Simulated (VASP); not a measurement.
OSZICAR of a VASP run on MnIr (space group P4/mmm):

### OSZICAR
```
       N       E                     dE             d eps       ncg     rms          rms(c)
DAV:   1     0.130629422713E+03    0.13063E+03   -0.93353E+03  4432   0.107E+03
DAV:   2    -0.173980784776E+02   -0.14803E+03   -0.14253E+03  4100   0.326E+02
DAV:   3    -0.215750097050E+02   -0.41769E+01   -0.41358E+01  4621   0.647E+01
DAV:   4    -0.216186003406E+02   -0.43591E-01   -0.43562E-01  4690   0.616E+00
DAV:   5    -0.216194781287E+02   -0.87779E-03   -0.87777E-03  4636   0.899E-01    0.220E+01
DAV:   6    -0.252277021996E+02   -0.36082E+01   -0.46320E+01  4265   0.647E+01    0.287E+01
DAV:   7    -0.201575121908E+02    0.50702E+01   -0.39855E+01  4607   0.621E+01    0.683E+00
DAV:   8    -0.198147728364E+02    0.34274E+00   -0.20050E+00  4287   0.129E+01    0.232E+00
DAV:   9    -0.198425643176E+02   -0.27791E-01   -0.59801E-02  4277   0.254E+00    0.749E-01
DAV:  10    -0.198382550340E+02    0.43093E-02   -0.12580E-02  4596   0.858E-01    0.423E-01
DAV:  11    -0.198383546857E+02   -0.99652E-04   -0.21179E-03  4489   0.442E-01    0.178E-01
DAV:  12    -0.198384992554E+02   -0.14457E-03   -0.72576E-04  4303   0.222E-01    0.978E-02
DAV:  13    -0.198385267634E+02   -0.27508E-04   -0.58494E-05  4453   0.586E-02    0.530E-02
DAV:  14    -0.198385447399E+02   -0.17976E-04   -0.10527E-04  4748   0.913E-02    0.108E-02
DAV:  15    -0.198385461040E+02   -0.13642E-05   -0.50065E-06  4168   0.191E-02    0.320E-03
DAV:  16    -0.198385461947E+02   -0.90664E-07   -0.98594E-08  2125   0.236E-03
   1 F= -.19838546E+02 E0= -.19767622E+02  d E =-.141849E+00  mag=     1.3976
```

Which electronic solver shows in the log?

It is blocked Davidson (ALGO = Normal, or the opening steps of other solvers). The INCAR had ALGO = Normal.

How was spin treated?

Collinear spin (ISPIN = 2): the summary line carries one mag value, 1.40 μB in the cell.

Can the final energy be trusted as converged?

Self-consistency was reached. It stopped with EDIFF = 1E-6, NELM = 100 (PBEsol GGA, plane waves, VASP's PBE PAW potentials (set 64)).  The moments were started parallel, and other spin orders were not tried in this run.

The structure comes from a measured MnIr entry (P4/mmm) of the Crystallography Open Database, whose conditions weren't checked. The cell was scaled from the entry's, so its lattice constants are not the measured ones, and it was not relaxed at this level. The run is one of a series of settings (GGA = PS, POTCAR Mn_pv Ir (PBE.64 set) against the base run), some of them coarse on purpose.
